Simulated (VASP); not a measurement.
Output of a VASP run:

### OSZICAR
```
       N       E                     dE             d eps       ncg     rms          rms(c)
DAV:   1     0.162320548784E+03    0.16232E+03   -0.11113E+04  3120   0.180E+03
DAV:   2    -0.173202539424E+02   -0.17964E+03   -0.17391E+03  3325   0.462E+02
DAV:   3    -0.255897187148E+02   -0.82695E+01   -0.81815E+01  3393   0.103E+02
DAV:   4    -0.257123815883E+02   -0.12266E+00   -0.12243E+00  3535   0.118E+01
DAV:   5    -0.257137885808E+02   -0.14070E-02   -0.14069E-02  3522   0.116E+00    0.347E+01
DAV:   6    -0.214935843541E+02    0.42202E+01   -0.30222E+01  3992   0.750E+01    0.919E+00
DAV:   7    -0.206804956711E+02    0.81309E+00   -0.67943E+00  3608   0.350E+01    0.112E+01
DAV:   8    -0.206064736498E+02    0.74022E-01   -0.97494E-01  3311   0.156E+01    0.290E+00
DAV:   9    -0.205486786412E+02    0.57795E-01   -0.15431E-01  3530   0.630E+00    0.390E-01
DAV:  10    -0.205485869883E+02    0.91653E-04   -0.83034E-03  3235   0.112E+00    0.287E-01
DAV:  11    -0.205483945255E+02    0.19246E-03   -0.48267E-04  3250   0.325E-01    0.449E-02
DAV:  12    -0.205483941328E+02    0.39271E-06   -0.29112E-05  3240   0.582E-02    0.286E-02
DAV:  13    -0.205483926574E+02    0.14754E-05   -0.34087E-06  3230   0.221E-02    0.473E-03
DAV:  14    -0.205483926236E+02    0.33833E-07   -0.11066E-07  1560   0.508E-03
   1 F= -.19521065E+02 E0= -.19520669E+02  d E =-.195211E+02
```

### OUTCAR
```
------------------------ aborting loop because EDIFF is reached ----------------------------------------
  FORCE on cell =-STRESS in cart. coord.  units (eV):
  Direction    XX          YY          ZZ          XY          YZ          ZX
  --------------------------------------------------------------------------------------
  Total        1.0231550      1.0231550      1.0231550      0.0000000     -0.0000000      0.0000000
  in kB       99.5938245     99.5938245     99.5938245      0.0000000     -0.0000000      0.0000000
  external PRESSURE =      -0.4061755 kB  Pullay stress =     100.0000000 kB
  volume of cell :       16.46
      direct lattice vectors                 reciprocal lattice vectors
     0.000000000  2.018969998  2.018969998    -0.247651030  0.247651030  0.247651030
     2.018969998  0.000000000  2.018969998     0.247651030 -0.247651030  0.247651030
     2.018969998  2.018969998  0.000000000     0.247651030  0.247651030 -0.247651030
  FREE ENERGIE OF THE ION-ELECTRON SYSTEM (eV)
  ---------------------------------------------------
  free  energy   TOTEN  =       -20.5483926236 eV

  energy  without entropy=      -20.5472038006  energy(sigma->0) =      -20.54799635
  enthalpy is  TOTEN    =       -19.5210648979 eV   P V=        1.0273277257

 reached required accuracy - stopping structural energy minimisation
```
(Selected blocks of OUTCAR.)

File POSCAR:
```
VN
1
   -0.0000000000     2.0189699976     2.0189699976
    2.0189699976     0.0000000000     2.0189699976
    2.0189699976     2.0189699976     0.0000000000
V N
1 1
Direct
  0.0000000000   0.0000000000   0.0000000000
  0.5000000000   0.5000000000   0.5000000000
```

Write an INCAR and KPOINTS that could have produced this output.

One answer among several that fit: the input of the run itself, PBEsol GGA, plane waves, VASP's PBE PAW potentials (set 64).

**INCAR**
```
ALGO  =  Normal
EDIFF  =  1E-6
EDIFFG  =  -0.02
ENCUT  =  620
GGA  =  PS
IBRION  =  2
ISIF  =  3
ISMEAR  =  1
LASPH  =  .TRUE.
LCHARG  =  .FALSE.
LMAXMIX  =  4
LREAL  =  .FALSE.
LWAVE  =  .FALSE.
NELM  =  100
NSW  =  40
PREC  =  Accurate
PSTRESS  =  100
SIGMA  =  0.1
SYSTEM  =  VN
```

**KPOINTS**
```
kpoints
0
gamma
15 15 15
0 0 0
```

POTCAR, in this order: V_sv N (PBE.64 set). Program: vasp_std.

The compound is VN in the rock salt structure, which distorts at low temperature. It was relaxed first under an external pressure of 10 GPa. The run is not spin-polarised, so no magnetic state was tried. VASP warned that the highest band is occupied, so more bands are needed.
